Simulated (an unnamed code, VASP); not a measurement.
## In2S in two plane-wave programs

Aim: how closely do two programs agree when they are given the same cell, functional and k mesh? The cell is generated by rule, not measured, and may not be a known phase. The cell is taken from a series of runs on this material, whose earlier steps may have relaxed, scaled, displaced or heated it; both programs get it as it stands.

Method: plane waves, with VASP 6.6.1 beside it; PBEsol, in the unnamed code.

The structure was built from a prototype and need not be the compound's stable phase.

## (1) The structure

It takes space group Cmce (No. 64, orthorhombic). The conventional cell has a = 8.895 Å, b = 8.895 Å, c = 12.580 Å, α = 90.00°, β = 90.00°, γ = 90.00°. S has 3 In at 2.37 to 2.77 Å nearest. In has 2 S at 2.77 Å nearest. In has 2 S at 3.10 Å nearest. In has 2 S at 2.37 Å nearest. Farther neighbours and most contacts between anions are not listed.

As a file:

```
S In
1.0
     6.28981    0.00000    0.00000
     0.00000    6.28981    0.00000
     0.00000    0.00000   12.57963
S In
4 8
Cartesian
  0.3182 5.9716 6.2898
  5.9716 0.3182 12.5796
  2.8267 3.4631 3.1449
  3.4631 2.8267 9.4347
  1.6151 1.5298 1.5725
  1.5298 1.6151 7.8623
  4.7600 4.6747 1.5725
  4.6747 4.7600 7.8623
  4.7174 1.5725 4.7174
  4.7174 1.5725 11.0072
  1.5725 4.7174 4.7174
  1.5725 4.7174 11.0072
```

## (2) VASP: single point, PBEsol, pair 1

With cell and atoms fixed, the geometry can't cause a difference; cores, projectors, grids and the points listed under the comparison can.

Lines of VASP's logs that name or quote its potential files are left out.

The input, INCAR:

```
SYSTEM = In2S
PREC = Accurate
ENCUT = 500
EDIFF = 1E-06
NELM = 120
ISMEAR = 1
SIGMA = 0.2
LREAL = .FALSE.
ALGO = Normal
GGA = PS
NBANDS = 79
LORBIT = 11
LWAVE = .FALSE.
LCHARG = .FALSE.
ISIF = 2
LASPH = .TRUE.
GGA_COMPAT = .FALSE.
KPAR = 2
```

The input, POSCAR:

```
In2S
1.0
    6.2898146533      0.0000000000      0.0000000000
    0.0000000000      6.2898146533      0.0000000000
    0.0000000000      0.0000000000     12.5796293066
S In
4 8
Direct
    0.0505894162      0.9494105838      0.5000000000
    0.9494105838      0.0505894162      1.0000000000
    0.4494105838      0.5505894162      0.2500000000
    0.5505894162      0.4494105838      0.7500000000
    0.2567795663      0.2432204337      0.1250000000
    0.2432204337      0.2567795663      0.6250000000
    0.7567795663      0.7432204337      0.1250000000
    0.7432204337      0.7567795663      0.6250000000
    0.7500000000      0.2500000000      0.3750000000
    0.7500000000      0.2500000000      0.8750000000
    0.2500000000      0.7500000000      0.3750000000
    0.2500000000      0.7500000000      0.8750000000
```

The input, KPOINTS:

```
Automatic mesh
0
Gamma
6 6 4
0 0 0
```

The projector-augmented-wave data sets are S and In_d (PBE family, release 64).

Run with:

```bash
> mpirun -np 2 vasp_std
```

Numbers of over 12 decimals in the logs are rounded to 6 here.

What it wrote:

```text
[banner, memory and clock lines left out]
running    2 mpi-ranks, on    1 nodes
 distrk:  each k-point on    1 cores,    2 groups
 distr:  one band on    1 cores,    1 groups

 POSCAR found type information on POSCAR S In
 POSCAR found :  2 types and      12 ions
|                                                                             |
|               ----> ADVICE to this user running VASP <----                  |
|                                                                             |
|     You enforced a specific xc type in the INCAR file but a different       |
|     [... a line on the potential file left out ...]
|     I HOPE YOU KNOW WHAT YOU ARE DOING!                                     |
|                                                                             |

 LDA part: xc-table for (Slater+PW92), standard interpolation
 POSCAR, INCAR and KPOINTS ok, starting setup
 FFT: planning ... GRIDC
 FFT: planning ... GRID_SOFT
 FFT: planning ... GRID
 WAVECAR not read
 entering main loop
       N       E                     dE             d eps       ncg     rms          rms(c)
DAV:   1     0.128307303587E+04    0.12831E+04   -0.54562E+04  6162   0.167E+03
DAV:   2     0.163410084555E+03   -0.11197E+04   -0.10882E+04  6186   0.448E+02
DAV:   3    -0.199782148281E+02   -0.18339E+03   -0.17450E+03  7312   0.196E+02
DAV:   4    -0.385482124916E+02   -0.18570E+02   -0.17909E+02  7420   0.576E+01
DAV:   5    -0.394152630826E+02   -0.86705E+00   -0.86126E+00  7428   0.119E+01    0.196E+01
DAV:   6    -0.361904146967E+02    0.32248E+01   -0.64827E+00  8566   0.157E+01    0.101E+01
DAV:   7    -0.363085618389E+02   -0.11815E+00   -0.28765E+00  8030   0.892E+00    0.336E+00
DAV:   8    -0.362749586559E+02    0.33603E-01   -0.25930E-01  8232   0.268E+00    0.268E+00
DAV:   9    -0.362644354361E+02    0.10523E-01   -0.50657E-02  7669   0.921E-01    0.743E-01
DAV:  10    -0.362646931770E+02   -0.25774E-03   -0.38096E-03  9339   0.303E-01    0.414E-01
DAV:  11    -0.362649112006E+02   -0.21802E-03   -0.31083E-03  8237   0.213E-01    0.302E-01
DAV:  12    -0.362647198177E+02    0.19138E-03   -0.55844E-04  8275   0.126E-01    0.880E-02
DAV:  13    -0.362647238466E+02   -0.40288E-05   -0.99508E-05  7724   0.276E-02    0.586E-02
DAV:  14    -0.362647259835E+02   -0.21369E-05   -0.67420E-06  6594   0.108E-02    0.283E-02
DAV:  15    -0.362647267224E+02   -0.73894E-06   -0.49445E-06  6229   0.102E-02
   1 F= -.36264727E+02 E0= -.36253866E+02  d E =-.325809E-01
```

Hardware: 2 MPI ranks of Intel Xeon Platinum 8259CL at 2.50GHz (Skylake/Cascade Lake), shared host.

Parts of OUTCAR (step 2):

```text
ion  position               nearest neighbor table
   1  0.051  0.949  0.500-  11 2.37   8 2.77   6 2.77   9 3.10
   2  0.949  0.051  0.000-  10 2.37   7 2.77   5 2.77  12 3.10
   3  0.449  0.551  0.250-  11 2.37   7 2.77   5 2.77   9 3.10
   4  0.551  0.449  0.750-  10 2.37   8 2.77   6 2.77  12 3.10
   5  0.257  0.243  0.125-   2 2.77   3 2.77
   6  0.243  0.257  0.625-   1 2.77   4 2.77
   7  0.757  0.743  0.125-   2 2.77   3 2.77
   8  0.743  0.757  0.625-   1 2.77   4 2.77
   9  0.750  0.250  0.375-   1 3.10   3 3.10
  10  0.750  0.250  0.875-   2 2.37   4 2.37
  11  0.250  0.750  0.375-   1 2.37   3 2.37
  12  0.250  0.750  0.875-   2 3.10   4 3.10

  LATTYP: Found a simple tetragonal cell.
 ALAT       =     6.2898146533
 C/A-ratio  =     2.0000000000

 Subroutine GETGRP returns: Found  8 space group operations
 (whereof  2 operations were pure point group operations)

The static configuration has the point symmetry C_1h.
 The point group associated with its full space group is D_2h.

 Found     39 irreducible k-points:

   k-points           NKPTS =     39   k-points in BZ     NKDIM =     39   number of bands    NBANDS=     79

   dimension x,y,z NGX =    48 NGY =   48 NGZ =   96
   dimension x,y,z NGXF=    96 NGYF=   96 NGZF=  192

   ENCUT  =  500.0 eV  36.75 Ry    6.06 a.u.  11.47 11.47 22.94*2*pi/ulx,y,z

   NELECT =     128.0000    total number of electrons

 k-points in reciprocal lattice and weights: Automatic mesh
   0.00000000  0.00000000  0.00000000       0.007
   0.16666667  0.00000000  0.00000000       0.028
   0.33333333  0.00000000  0.00000000       0.028
   0.50000000  0.00000000  0.00000000       0.014
   0.16666667  0.16666667  0.00000000       0.014
  -0.16666667  0.16666667  0.00000000       0.014
   0.33333333  0.16666667  0.00000000       0.028
  -0.16666667  0.33333333  0.00000000       0.028
   0.50000000  0.16666667  0.00000000       0.028
[...]
0.50000000  0.33333333  0.50000000       0.028
   0.50000000  0.50000000  0.50000000       0.007

 average (electrostatic) potential at core
       1 -89.3890       2 -89.3890       3 -89.3890       4 -89.3890       5 -98.6082
       6 -98.6082       7 -98.6082       8 -98.6082       9 -98.7669      10 -99.2597
      11 -99.2597      12 -98.7669

 E-fermi :   2.6450

 k-point     1 :       0.0000    0.0000    0.0000
  band No.  band energies     occupation
    ...
     61       1.1722      2.00000
     62       1.7311      2.00000
     63       1.7805      2.00000
     64       2.6056      1.32689
     65       2.6174      1.23124
     66       2.7229      0.39313
     67       3.2512     -0.00016
     68       3.5368     -0.00000
     69       3.6022     -0.00000
     70       3.6034     -0.00000
    ...

 k-point     2 :       0.1667    0.0000    0.0000
  band No.  band energies     occupation
    ...
     60       1.0536      2.00000
     61       1.0976      2.00000
     62       1.6778      2.00000
     63       1.9227      2.00000
     64       2.3297      2.04830
     65       2.7538      0.21333
     66       2.9230     -0.06429
     67       3.2247     -0.00033
     68       3.3437     -0.00001
     69       3.5777     -0.00000
    ...

 k-point     3 :       0.3333    0.0000    0.0000
  band No.  band energies     occupation
    ...
     60       1.0349      2.00000
     61       1.0702      2.00000
     62       1.4638      2.00000
     63       2.2352      2.01359
     64       2.4035      2.07083
     65       2.9093     -0.06839
     66       2.9236     -0.06406
     67       3.1389     -0.00265
     68       3.3785     -0.00000
     69       3.4055     -0.00000
    ...

  Total       -3.3055800     -3.3055800     -2.4552668      0.1237668      0.0000000      0.0000000
  in kB      -10.6417908    -10.6417908     -7.9043422      0.3984477      0.0000000      0.0000000
  external PRESSURE =      -9.7293079 kB  Pullay stress =       0.0000000 kB

  energy-cutoff  :      500.00
  volume of cell :      497.67
      direct lattice vectors                 reciprocal lattice vectors
     6.289814653  0.000000000  0.000000000     0.158987197  0.000000000  0.000000000
     0.000000000  6.289814653  0.000000000     0.000000000  0.158987197  0.000000000
     0.000000000  0.000000000 12.579629307     0.000000000  0.000000000  0.079493598

 POSITION                                       TOTAL-FORCE (eV/Angst)
 -----------------------------------------------------------------------------------
      0.31820      5.97162      6.28981         0.110067     -0.110067     -0.086524
      5.97162      0.31820      0.00000        -0.110067      0.110067     -0.086524
      2.82671      3.46311      3.14491        -0.110067      0.110067      0.086524
      3.46311      2.82671      9.43472         0.110067     -0.110067      0.086524
      1.61510      1.52981      1.57245         0.303970     -0.303970     -0.000000
      1.52981      1.61510      7.86227        -0.303970      0.303970     -0.000000
      4.76000      4.67472      1.57245         0.303970     -0.303970     -0.000000
      4.67472      4.76000      7.86227        -0.303970      0.303970     -0.000000
      4.71736      1.57245      4.71736         0.000000     -0.000000     -0.000000
      4.71736      1.57245     11.00718         0.000000     -0.000000     -0.000000
      1.57245      4.71736      4.71736         0.000000     -0.000000     -0.000000
      1.57245      4.71736     11.00718         0.000000      0.000000     -0.000000
 -----------------------------------------------------------------------------------
    total drift:                                0.000000     -0.000000      0.000000

  FREE ENERGIE OF THE ION-ELECTRON SYSTEM (eV)
  ---------------------------------------------------
  free  energy   TOTEN  =       -36.2647267224 eV

  energy  without entropy=      -36.2321458148  energy(sigma->0) =      -36.25386642

 total charge
# of ion       s       p       d       tot
------------------------------------------
    1        1.371   2.287   0.000   3.658
    2        1.371   2.287   0.000   3.658
    3        1.371   2.287   0.000   3.658
    4        1.371   2.287   0.000   3.658
    5        1.100   0.286   9.852  11.237
    6        1.100   0.286   9.852  11.237
    7        1.100   0.286   9.852  11.237
    8        1.100   0.286   9.852  11.237
    9        1.137   0.216   9.842  11.195
   10        0.918   0.552   9.889  11.359
   11        0.918   0.552   9.889  11.359
   12        1.137   0.216   9.842  11.195
--------------------------------------------------
tot         13.996  11.826  78.868 104.690

[... 3 further parts left out ...]
```

The run ends at a pressure of -0.97 GPa, with forces up to 0.43 eV/Å.

## (3) the unnamed code: single point, PBEsol, pair 1

The unnamed code runs on its default PAW (the set named soft_2) files.

The same cell, functional, mesh and smearing now go to the unnamed code, which takes its cutoff from its data sets.

The input, input.yaml:

```yaml
crystal:
  lattice:
    - [6.2898146533, 0.0, 0.0]
    - [0.0, 6.2898146533, 0.0]
    - [0.0, 0.0, 12.5796293066]
  atoms:
    - { symbol: S, position: [0.0505894162, -0.0505894162, 0.5] }
    - { symbol: S, position: [-0.0505894162, 0.0505894162, 0.0] }
    - { symbol: S, position: [0.4494105838, 0.5505894162, 0.25] }
    - { symbol: S, position: [0.5505894162, 0.4494105838, 0.75] }
    - { symbol: In, position: [0.2567795663, 0.2432204337, 0.125] }
    - { symbol: In, position: [0.2432204337, 0.2567795663, 0.625] }
    - { symbol: In, position: [0.7567795663, 0.7432204337, 0.125] }
    - { symbol: In, position: [0.7432204337, 0.7567795663, 0.625] }
    - { symbol: In, position: [0.75, 0.25, 0.375] }
    - { symbol: In, position: [0.75, 0.25, 0.875] }
    - { symbol: In, position: [0.25, 0.75, 0.375] }
    - { symbol: In, position: [0.25, 0.75, 0.875] }
kpoints:
  mp_grid: { grid: [6, 6, 4] }
hamiltonian:
  xc: pbesol
scf:
  occupations: { method: methfessel_paxton, width: 0.2 }
output:
  forces: true
  stress: true
  eigenvalues: true
```

Run with:

```bash
> dft run input.yaml --threads 8 --pin off --max-ram 14336MiB --backend cpu --events-out ev --progress --plain --runs-dir out
```

What it wrote:

```text
Engine: dft, aarch64-unknown-linux-gnu
Pseudopotentials: kind: paw
Pseudopotential: S, paw, valence charge 6, recommended cutoff 420 eV (normal), S.paw
Pseudopotential: In, paw, valence charge 13, recommended cutoff 420 eV (normal), In.paw
Functional definition: PBEsol
  exchange = pbesol_x
  correlation = pbesol_c
Crystal: 12 atoms, lattice volume = 497.672 Å³
Basis set: ecut = 420 eV, 9863 PW (Γ), exchange–correlation on 90×90×180 points (8 copies of the dense FFT grid, shifted against one another)
Bands: 77, of which v1, the nominal top of the filled ones, is band 64 counted from 1 (63 counted from 0)
Symmetry: 8 space group operations
Space group: Cmce (ITA 64), of the structure as read, at distance tolerance 7.9e-5 Å
k-points: 39 of 144
Non-local potential: S, projectors of the file, l = 0: 2, l = 1: 2, l = 2: 2
Non-local potential: In, projectors of the file, l = 0: 2, l = 1: 2, l = 2: 2, l = 3: 2
PAW form: soft (Blöchl's): semilocal exchange-correlation on the pseudo side does not see the compensation charge
PAW frozen core: S, regenerated for the run's functional, and the local potential with it (the file was generated under x = pbe(κ = 0.804, μ = 0.219515), c = pbe(β = 0.066725))
PAW frozen core: In, regenerated for the run's functional, and the local potential with it (the file was generated under x = pbe(κ = 0.804, μ = 0.219515), c = pbe(β = 0.066725))
PAW one-centre angular grid: S, 110 points (default); XC on 64 Gauss nodes
PAW one-centre angular grid: In, 590 points (default); XC on 64 Gauss nodes
Initial density: superposition of atomic densities (neutral atoms: chi_scale 0, normalization atom), corrected by the library's trained network
Initial wavefunctions: pseudopotential atomic-orbital guess
Functional: x = pbesol(κ = 0.804, μ = 0.123457), c = pbesol(β = 0.046)
SCF iter   1: F=—  HF=-47737.761232 eV  |F-HF|=—  |Δ(HF+E_count)|=         —  Δρ=4.23e-3  dr2=1.53e-1  ethr=1.77e-3  ⟨swp⟩=6.0  Hψ=10306  notcnv=0
preconditioner: auto → LDOS  [metal: Δε(μ)=0.004 eV  Ē_g=12.566 eV  σ=0.200 eV  W_gap=0.02  n_scr=76 (ndim 8)  ℏωp=18.8 eV  f_vac=0.040  D(μ)=14.68/eV (n_scr^D=116)  β→1.0]
SCF iter   2: F=—  HF=-47737.743692 eV  |F-HF|=—  |Δ(HF+E_count)|=   1.75e-2  S|Δr|=    0.00e0  Δρ=2.50e-3  dr2=3.02e-2  ethr=1.19e-4  ⟨swp⟩=2.0  Hψ=5977  notcnv=0
SCF iter   3: F=—  HF=-47737.734083 eV  |F-HF|=—  |Δ(HF+E_count)|=   9.61e-3  S|Δr|=    0.00e0  Δρ=1.02e-3  dr2=7.09e-3  ethr=2.36e-5  ⟨swp⟩=2.0  Hψ=5451  notcnv=0
SCF iter   4: F=—  HF=-47737.732274 eV  |F-HF|=—  |Δ(HF+E_count)|=   1.81e-3  S|Δr|=    0.00e0  Δρ=3.92e-4  dr2=1.47e-3  ethr=5.54e-6  ⟨swp⟩=2.6  Hψ=5498  notcnv=0
SCF iter   5: F=—  HF=-47737.731952 eV  |F-HF|=—  |Δ(HF+E_count)|=   3.23e-4  S|Δr|=    0.00e0  Δρ=9.96e-5  dr2=1.12e-4  ethr=1.15e-6  ⟨swp⟩=3.0  Hψ=5982  notcnv=0
SCF iter   6: F=—  HF=-47737.731932 eV  |F-HF|=—  |Δ(HF+E_count)|=   1.95e-5  S|Δr|=    0.00e0  Δρ=3.02e-5  dr2=9.75e-6  ethr=8.72e-8  ⟨swp⟩=2.0  Hψ=4660  notcnv=0
SCF iter   7: F=—  HF=-47737.731859 eV  |F-HF|=—  |Δ(HF+E_count)|=   7.28e-5  S|Δr|=    0.00e0  Δρ=9.65e-6  dr2=1.10e-6  ethr=7.62e-9  ⟨swp⟩=2.0  Hψ=4597  notcnv=0
SCF iter   8: F=—  HF=-47737.731859 eV  |F-HF|=—  |Δ(HF+E_count)|=   6.86e-8  S|Δr|=    0.00e0  Δρ=4.66e-6  dr2=2.49e-7  ethr=8.62e-10  ⟨swp⟩=2.0  Hψ=4585  notcnv=0
SCF iter   9: F=-47737.731859 eV  HF=-47737.731859 eV  |F-HF|=1.56e-9  |Δ(HF+E_count)|=   3.71e-8  S|Δr|=    0.00e0  Δρ=1.46e-6  dr2=2.25e-8  ethr=7.81e-11  ⟨swp⟩=10.7  Hψ=12175  notcnv=0
SCF 1 converged in 9 iterations: F = -47737.731859 eV  dr2 = 2.25e-8
  greatest PAW one-centre occupation: 0.984 electrons in one spin orbital (limit 2), on the In atom at site 8 (counted from 0), in its partial waves of l = 2
SCF converged after 9 iterations
Stability not checked: this state was not tested for a lower state beside it, because cold or Methfessel-Paxton smearing, or corrected tetrahedra, fill the levels in a way that the test cannot read (fill_not_monotonic; see scf.lower_state_search)
Free energy (F): -47737.731859 eV
Harris-Foulkes:  -47737.731859 eV  (|F-HF|=1.56e-9)
Internal energy: -47737.699907 eV  (E = F + TS)
E sigma→0 (E₀):  -47737.723871 eV
Entropy (-TS):   -0.031953 eV (-2.663 meV/atom)
Fermi energy:    3.995712 eV
--- Per-component energies (eV) ---
  E_band       = -923.634142
  E_kinetic    = 2335.263536
  E_local      = -12871.115430  (includes V_loc(G=0)·N_el)
  E_nonlocal   = 3056.828489
  E_hartree    = 5040.890356
  E_xc         = -2083.217336
  E_vxc        = -1133.073454  (∫ρ·V_xc dr)
  E_paw        = -34978.729767  (= ΣΔE_a)
  E_vpaw       = -2393.316974  (= ΣTr[D̂ρ^β])
  E_aug_tail   = 0.000207  (compensation charges beyond the density's cutoff)
  E_ewald      = -8239.754980
  E_core_change = 2.135017  (= ΣΔE_core)
  E_smearing   = -0.031953  (= −TS)
  E_closure    = -0.000000  (closes the sum)
  Σ components = -47737.731859   (vs F -47737.731859, Δ=0.00e0)
--- Forces (eV/Å), atoms counted from 1 ---
  atom   1  S      0.09526684    -0.09526684    -0.06156543
  atom   2  S     -0.09526684     0.09526684    -0.06156543
  atom   3  S     -0.09526684     0.09526684     0.06156543
  atom   4  S      0.09526684    -0.09526684     0.06156543
  atom   5  In     0.30376921    -0.30376921     0.00000000
  atom   6  In    -0.30376921     0.30376921     0.00000000
  atom   7  In     0.30376921    -0.30376921    -0.00000000
  atom   8  In    -0.30376921     0.30376921    -0.00000000
  atom   9  In     0.00000000     0.00000000     0.00000000
  atom  10  In     0.00000000     0.00000000     0.00000000
  atom  11  In     0.00000000     0.00000000     0.00000000
  atom  12  In     0.00000000     0.00000000     0.00000000
  max |Σ_I F_I| component: 1.39e-17 eV/Å
--- Stress (GPa, compression-positive) ---
       -1.031705      -0.002082       0.000000
       -0.002082      -1.031705       0.000000
        0.000000       0.000000      -0.743277
  P = ⅓ Tr σ = -0.9356 GPa (-9.356 kbar)
--- Band table (eV; the first three rows and the last of 39) ---
  k-point 0: bands = [... 60 lower, 2.5247, 3.0786, 3.1326, 3.9606, 3.9689, 4.0667, 4.6079, 4.8844, ... 9 higher]
  k-point 1: bands = [... 60 lower, 2.5205, 2.8984, 3.2780, 3.9954, 4.0835, 4.1226, 4.3204, 4.6704, ... 9 higher]
  k-point 2: bands = [... 60 lower, 2.6013, 2.6013, 3.6752, 3.6752, 4.0782, 4.0782, 4.4520, 4.4520, ... 9 higher]
  k-point 38: bands = [... 60 lower, 2.9799, 2.9799, 3.9267, 3.9267, 3.9988, 3.9988, 4.2130, 4.2130, ... 9 higher]
```

Elapsed: 13 s, on 8 threads of Arm Neoverse V2, shared host; peak memory 2.5 GiB.

In the SCF lines HF is the Harris–Foulkes energy and dr2 the Hartree energy of the density residual, in eV; the loop may stop once dr2 is under the threshold and the program's other checks hold. Hψ counts applications of the Hamiltonian.

The run ends at a pressure of -0.94 GPa, with forces up to 0.43 eV/Å.

## (4) Differences

Known differences besides the potentials themselves: the cutoff is 420 eV in the unnamed code and 500 eV in VASP; the unnamed code makes its cores anew for this functional, VASP keeps those of its PBE data sets. Total energies have different zeros and are not compared.

Compared:

| quantity | unnamed code | VASP | difference |
| --- | --- | --- | --- |
| pressure (GPa) | -0.94 | -0.97 | +0.04 |

Forces on 8 of the 12 atoms, those with the largest forces and the largest differences (eV/Å; atoms numbered as in POSCAR):

| atom | unnamed code x, y, z | VASP x, y, z |
| --- | --- | --- |
| S1 | 0.095, -0.095, -0.062 | 0.110, -0.110, -0.087 |
| S2 | -0.095, 0.095, -0.062 | -0.110, 0.110, -0.087 |
| S3 | -0.095, 0.095, 0.062 | -0.110, 0.110, 0.087 |
| S4 | 0.095, -0.095, 0.062 | 0.110, -0.110, 0.087 |
| In5 | 0.304, -0.304, 0.000 | 0.304, -0.304, 0.000 |
| In6 | -0.304, 0.304, 0.000 | -0.304, 0.304, 0.000 |
| In7 | 0.304, -0.304, 0.000 | 0.304, -0.304, 0.000 |
| In8 | -0.304, 0.304, 0.000 | -0.304, 0.304, 0.000 |

The forces differ by 11 meV/Å r.m.s., which is 7.0 % of the r.m.s. force of 0.155 eV/Å (both taken over all components).

(Part 1 of 2 ends here.)

[Lines on the potential files, build, host, timing and source positions are cut from VASP's logs without a mark.]

[Logs are printed without paths, hosts, clocks, repeated set-up lines and the standing remarks that a program may print on its own settings, such as how far it seeks lower states.]

[Hosts, paths, dates, database ids (printed as entryN), source tags and the programs' standing remarks are cut or masked in the printed files.]

[VASP runs that did not converge can be left out without a line of their own.]
